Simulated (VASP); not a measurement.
Output of a VASP run:

### OSZICAR
```
       N       E                     dE             d eps       ncg     rms          rms(c)
DAV:   1     0.118000895500E+03    0.11800E+03   -0.48105E+03   832   0.933E+02
DAV:   2    -0.354869718527E+01   -0.12155E+03   -0.11741E+03  1109   0.199E+02
DAV:   3    -0.142846888306E+02   -0.10736E+02   -0.10492E+02  1010   0.799E+01
DAV:   4    -0.148270682970E+02   -0.54238E+00   -0.49588E+00  1340   0.156E+01
DAV:   5    -0.148686204223E+02   -0.41552E-01   -0.41247E-01  1334   0.387E+00    0.715E+00
DAV:   6    -0.153340791468E+02   -0.46546E+00   -0.14728E+01  1267   0.208E+01    0.856E+00
DAV:   7    -0.145456517558E+02    0.78843E+00   -0.95482E+00  1275   0.251E+01    0.313E+00
DAV:   8    -0.145029263288E+02    0.42725E-01   -0.37999E-01  1201   0.352E+00    0.141E+00
DAV:   9    -0.145026481848E+02    0.27814E-03   -0.11654E-01  1437   0.197E+00    0.348E-01
DAV:  10    -0.145052663371E+02   -0.26182E-02   -0.76570E-03  1469   0.529E-01    0.468E-01
DAV:  11    -0.145057948968E+02   -0.52856E-03   -0.23560E-03  1293   0.261E-01    0.275E-01
DAV:  12    -0.145059261258E+02   -0.13123E-03   -0.29640E-03  1348   0.337E-01    0.116E-01
DAV:  13    -0.145058872799E+02    0.38846E-04   -0.92260E-04  1354   0.174E-01    0.885E-02
DAV:  14    -0.145059050422E+02   -0.17762E-04   -0.17292E-04  1459   0.503E-02    0.370E-02
DAV:  15    -0.145059142812E+02   -0.92391E-05   -0.11404E-04  1260   0.184E-02    0.143E-02
DAV:  16    -0.145059307207E+02   -0.16439E-04   -0.16366E-04  1069   0.155E-02    0.197E-03
DAV:  17    -0.145059362796E+02   -0.55589E-05   -0.56382E-05   786   0.641E-03    0.157E-03
DAV:  18    -0.145059372898E+02   -0.10102E-05   -0.10658E-05   761   0.500E-03    0.811E-04
DAV:  19    -0.145059378935E+02   -0.60363E-06   -0.62079E-06   786   0.345E-03
   1 F= -.14505938E+02 E0= -.14355502E+02  d E =-.300872E+00  mag=     0.6451
```

File OUTCAR:
```
------------------------ aborting loop because EDIFF is reached ----------------------------------------
  FORCE on cell =-STRESS in cart. coord.  units (eV):
  Direction    XX          YY          ZZ          XY          YZ          ZX
  --------------------------------------------------------------------------------------
  Total       -1.7665212     -1.7665212     -1.7665212     -0.0000000      0.0000000     -0.0000000
  in kB      -50.8711499    -50.8711499    -50.8711499     -0.0000000      0.0000000     -0.0000000
  external PRESSURE =     -50.8711499 kB  Pullay stress =       0.0000000 kB
  volume of cell :       55.64
      direct lattice vectors                 reciprocal lattice vectors
     0.000000000  3.030000000  3.030000000    -0.165016502  0.165016502  0.165016502
     3.030000000  0.000000000  3.030000000     0.165016502 -0.165016502  0.165016502
     3.030000000  3.030000000  0.000000000     0.165016502  0.165016502 -0.165016502
  FREE ENERGIE OF THE ION-ELECTRON SYSTEM (eV)
  ---------------------------------------------------
  free  energy   TOTEN  =       -14.5059378935 eV

  energy  without entropy=      -14.2050655103  energy(sigma->0) =      -14.35550170

 total charge

# of ion       s       p       d       f       tot
--------------------------------------------------
    1        1.990   5.712   0.782   1.011   9.495
    2        1.220   1.592   0.015   0.000   2.828
--------------------------------------------------
tot          3.209   7.304   0.798   1.011  12.322

 magnetization (x)

# of ion       s       p       d       f       tot
--------------------------------------------------
    1       -0.001  -0.003   0.027   0.588   0.611
    2       -0.002  -0.023   0.002   0.000  -0.023
--------------------------------------------------
tot         -0.003  -0.026   0.029   0.588   0.587
```
(Selected blocks of OUTCAR.)

### POSCAR
```
CeAs
1
    0.0000000000     3.0300000000     3.0300000000
    3.0300000000     0.0000000000     3.0300000000
    3.0300000000     3.0300000000     0.0000000000
Ce As
1 1
Direct
  0.0000000000   0.0000000000   0.0000000000
  0.5000000000   0.5000000000   0.5000000000
```

Question: Reconstruct the remaining input files.

Answer: One answer among several that fit: the input of the run itself, PBEsol GGA, plane waves, VASP's PBE PAW potentials (set 64).

**KPOINTS**
```
Automatic mesh
0
Gamma
6 6 6
0 0 0
```

INCAR:
```
! general
SYSTEM  = CeAs
PREC    = Accurate
ENCUT   = 300   ! plane-wave cut-off (eV)
LREAL   = .False.   ! projection in real space or not
LASPH   = .True.

! electronic loop
EDIFF   = 1E-6
NELM    = 100
ALGO    = Normal
LMAXMIX = 6   ! l cut-off of mixed one-centre charges

! smearing
ISMEAR  = -1
SIGMA   = 0.136   ! width (eV)

! functional
GGA     = PS

! spin
ISPIN   = 2   ! spin-polarised
MAGMOM  = 1.0 0.0

! ions
ISIF    = 2   ! forces and stress, cell fixed

! output
LWAVE   = .False.
LCHARG  = .False.
LORBIT  = 11   ! lm-projected
```

POTCAR, in this order: Ce As (PBE.64 set). Program: vasp_std.

At this cut-off the stress carries a Pulay error, which pulls relaxed volumes low.

The structure comes from a measured CeAs entry of the Crystallography Open Database, whose conditions weren't checked. The cell was not relaxed at this level. VASP warned that the highest band is occupied, so more bands are needed.
